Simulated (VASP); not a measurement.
# AlN in VASP: how settings move the PBE single point

Aim: see what changed inputs do to the PBE single point of wurtzite AlN.

The runs shown are made with VASP 6.6.1. PAW datasets, plane waves. (Simulation; spin polarisation is off.)

## Step 1: The cell

The cell comes from an earlier relaxation with r2SCAN in another program, then strained, with the atoms relaxed again.

Space group P6_3mc (No. 186), hexagonal; conventional cell a = 3.107 Å, c = 4.979 Å, 10.40 Å³ an atom. Near Al stand 4 N at 1.89–1.90 Å; near N stand 4 Al at 1.89–1.90 Å.

Structure file:

```cif
data_structure
_symmetry_space_group_name_H-M 'P 1'
_symmetry_Int_Tables_number 1
_cell_length_a 3.1067
_cell_length_b 3.1067
_cell_length_c 4.9786
_cell_angle_alpha 90.000
_cell_angle_beta 90.000
_cell_angle_gamma 120.000
_cell_volume 41.61
loop_
_atom_site_label
_atom_site_type_symbol
_atom_site_fract_x
_atom_site_fract_y
_atom_site_fract_z
_atom_site_occupancy
Al1 Al 0.33333 0.66667 0.99670 1
Al2 Al 0.66667 0.33333 0.49670 1
N1 N 0.33333 0.66667 0.37830 1
N2 N 0.66667 0.33333 0.87830 1
```

## Step 2: Reference

INCAR

```
ENCUT = 520.000000
SIGMA = 0.020000
EDIFF = 1.00e-07
GGA = PE
PREC = Accurate
IBRION = -1
ISIF = 2
ISMEAR = -1
NBANDS = 16
NELM = 120
NSW = 0
LASPH = .TRUE.
LCHARG = .FALSE.
LWAVE = .FALSE.
LREAL = .FALSE.
```

KPOINTS

```
KPOINTS created by Atomic Simulation Environment
0
Gamma
12 12 6
0 0 0
```

POSCAR

```
Al N
 1.0000000000000000
     3.1066937601619840    0.0000000000286508   -0.0000000000000000
    -1.5533468801058046    2.6904757180645529    0.0000000000000000
    -0.0000000000000000   -0.0000000000000000    4.9785915519235582
 Al  N
   2   2
Cartesian
 -0.0000000000165415  1.7936504787192520 -0.0164068123511574
  1.5533468800727215  0.8968252393739514  2.4728889636106222
 -0.0000000000165415  1.7936504787192520  1.8833786443224920
  1.5533468800727215  0.8968252393739514  4.3726744202842713
```

A file KPOINTS_OPT adds named points for the levels; it doesn't enter the self-consistent loop.

Potentials: the recommended PBE PAW datasets, 16 valence electrons.

Started as:

```sh
mpirun -np 1 vasp_std
```

The closing lines of the self-consistent loop in OSZICAR:

```text
DAV:  12    -0.297678546343E+02   -0.30702E-05   -0.11633E-05  2800   0.272E-02    0.724E-03
DAV:  13    -0.297678544551E+02    0.17914E-06   -0.41658E-06  2808   0.158E-02    0.551E-03
DAV:  14    -0.297678544590E+02   -0.38798E-08   -0.32300E-07  2808   0.483E-03
   1 F= -.29767854E+02 E0= -.29767854E+02  d E =-.564879E-11
```

It took 36 s on 1 MPI rank of Intel Xeon Platinum 8488C, shared host; peak memory 0.21 GiB.

It gives: energy (σ→0) -29.7679 eV, pressure 4.39 GPa, gap on the mesh 4.24 eV.

## Step 3: Try 1

INCAR

```
SIGMA = 0.020000
EDIFF = 1.00e-07
GGA = PE
PREC = Accurate
IBRION = -1
ISIF = 2
ISMEAR = -1
NBANDS = 16
NSW = 0
LASPH = .TRUE.
LCHARG = .FALSE.
LWAVE = .FALSE.
LREAL = .FALSE.
ENCUT = 450
NELM = 66
```

KPOINTS

```
KPOINTS created by Atomic Simulation Environment
0
Gamma
4 4 2
0 0 0
```

POSCAR is that of step 2.

Started as:

```sh
mpirun -np 1 vasp_std
```

Printed to the terminal (iteration lines stand in OSZICAR):

```text
POSCAR found type information on POSCAR AlN
 POSCAR found :  2 types and       4 ions
 LDA part: xc-table for (Slater+PW92), standard interpolation
 POSCAR, INCAR and KPOINTS ok, starting setup
 FFT: planning ... GRIDC
 FFT: planning ... GRID_SOFT
 FFT: planning ... GRID
 WAVECAR not read
 entering main loop
```

OSZICAR:

```text
N       E                     dE             d eps       ncg     rms          rms(c)
DAV:   1     0.372214444582E+02    0.37221E+02   -0.68839E+03   256   0.809E+02
DAV:   2    -0.315902795902E+02   -0.68812E+02   -0.62968E+02   368   0.170E+02
DAV:   3    -0.345046137250E+02   -0.29143E+01   -0.29057E+01   320   0.374E+01
DAV:   4    -0.345210873665E+02   -0.16474E-01   -0.16473E-01   328   0.326E+00
DAV:   5    -0.345213001990E+02   -0.21283E-03   -0.21283E-03   304   0.369E-01    0.122E+01
DAV:   6    -0.297356166473E+02    0.47857E+01   -0.10778E+01   304   0.231E+01    0.424E+00
DAV:   7    -0.297538588869E+02   -0.18242E-01   -0.63984E-01   264   0.547E+00    0.301E+00
DAV:   8    -0.297470658021E+02    0.67931E-02   -0.60994E-02   264   0.218E+00    0.595E-01
DAV:   9    -0.297420276325E+02    0.50382E-02   -0.12499E-02   344   0.793E-01    0.250E-01
DAV:  10    -0.297427439434E+02   -0.71631E-03   -0.29214E-03   280   0.316E-01    0.143E-01
DAV:  11    -0.297426314359E+02    0.11251E-03   -0.23927E-04   288   0.110E-01    0.364E-02
DAV:  12    -0.297426345422E+02   -0.31063E-05   -0.14077E-05   296   0.299E-02    0.920E-03
DAV:  13    -0.297426339981E+02    0.54413E-06   -0.67272E-06   296   0.189E-02    0.654E-03
DAV:  14    -0.297426339295E+02    0.68552E-07   -0.50740E-07   272   0.574E-03
   1 F= -.29742634E+02 E0= -.29742634E+02  d E =-.131649E-10
```

Parts of OUTCAR:

```text
k-points           NKPTS =      8   k-points in BZ     NKDIM =      8   number of bands    NBANDS=     16

   NELECT =      16.0000    total number of electrons

   dimension x,y,z NGX =    24 NGY =   24 NGZ =   36
   dimension x,y,z NGXF=    48 NGYF=   48 NGZF=   72

  energy-cutoff  :      450.00
  volume of cell :       41.61
      direct lattice vectors                 reciprocal lattice vectors
     3.106693760  0.000000000  0.000000000     0.321885605  0.185840741  0.000000000
    -1.553346880  2.690475718  0.000000000    -0.000000000  0.371681481  0.000000000
     0.000000000  0.000000000  4.978591552     0.000000000  0.000000000  0.200860020

 k-points in reciprocal lattice and weights: KPOINTS created by Atomic Simulation Env
   0.00000000  0.00000000  0.00000000       0.031
   0.25000000  0.00000000  0.00000000       0.188
   0.50000000  0.00000000  0.00000000       0.094
   0.25000000  0.25000000  0.00000000       0.188
   0.00000000  0.00000000  0.50000000       0.031
   0.25000000  0.00000000  0.50000000       0.188
   0.50000000  0.00000000  0.50000000       0.094
   0.25000000  0.25000000  0.50000000       0.188

 E-fermi :   6.6290

 k-point     1 :       0.0000    0.0000    0.0000
  band No.  band energies     occupation
      1      -9.0117      2.00000
      2      -6.8548      2.00000
      3       0.1819      2.00000
      4       5.3380      2.00000
      5       5.3380      2.00000
      6       5.9892      2.00000
      7       5.9892      2.00000
      8       6.1994      2.00000
      9      10.4375      0.00000
     10      12.8944      0.00000
     11      16.8440      0.00000
     12      17.3775      0.00000
     13      17.3775      0.00000
     14      19.3161      0.00000
     15      19.3718      0.00000
     16      19.3718      0.00000

 k-point     2 :       0.2500    0.0000    0.0000
  band No.  band energies     occupation
      1      -8.2586      2.00000
      2      -6.4817      2.00000
      3       1.0995      2.00000
      4       2.7373      2.00000
      5       3.7329      2.00000
      6       4.6295      2.00000
      7       5.7605      2.00000
      8       5.7858      2.00000
      9      12.4156      0.00000
     10      13.8213      0.00000
     11      14.3085      0.00000
     12      16.2753      0.00000
     13      17.8156      0.00000
     14      18.1623      0.00000
     15      18.3426      0.00000
     16      19.5203      0.00000

 k-point     3 :       0.5000    0.0000    0.0000
  band No.  band energies     occupation
      1      -7.0328      2.00000
      2      -6.3347      2.00000
      3       0.7319      2.00000
      4       2.0198      2.00000
      5       2.8441      2.00000
      6       4.1077      2.00000
      7       4.4164      2.00000
      8       5.5081      2.00000
      9      12.0043      0.00000
     10      12.0247      0.00000
     11      14.4133      0.00000
     12      16.5090      0.00000
     13      17.1235      0.00000
     14      18.4117      0.00000
     15      19.0496      0.00000
     16      21.3716      0.00000

[... the tables of k-points 4 to 8 left out ...]

  Total        0.9707775      0.9707775      0.8322597     -0.0000000      0.0000000      0.0000000
  in kB       37.3762956     37.3762956     32.0431652     -0.0000000      0.0000000      0.0000000
  external PRESSURE =      35.5985855 kB  Pullay stress =       0.0000000 kB

 POSITION                                       TOTAL-FORCE (eV/Angst)
 -----------------------------------------------------------------------------------
     -0.00000      1.79365      4.96218         0.000000     -0.000000     -0.026325
      1.55335      0.89683      2.47289         0.000000      0.000000     -0.026325
     -0.00000      1.79365      1.88338        -0.000000      0.000000      0.026325
      1.55335      0.89683      4.37267        -0.000000      0.000000      0.026325
 -----------------------------------------------------------------------------------
    total drift:                               -0.000000     -0.000000     -0.001460

  FREE ENERGIE OF THE ION-ELECTRON SYSTEM (eV)
  ---------------------------------------------------
  free  energy   TOTEN  =       -29.7426339295 eV

  energy  without entropy=      -29.7426339295  energy(sigma->0) =      -29.74263393
```

It took 5.1 s on 1 MPI rank of Intel Xeon Platinum 8488C, shared host; peak memory 0.14 GiB.

Changed: ENCUT = 450, NELM = 66, mesh 4×4×2. The run ends normally. Against the reference the energy moves by +6.3 meV/atom; the pressure goes from 4.4 to 3.6 GPa. These settings are too coarse to quote the result as the crystal's.

(Continued in part 2 of 2.)
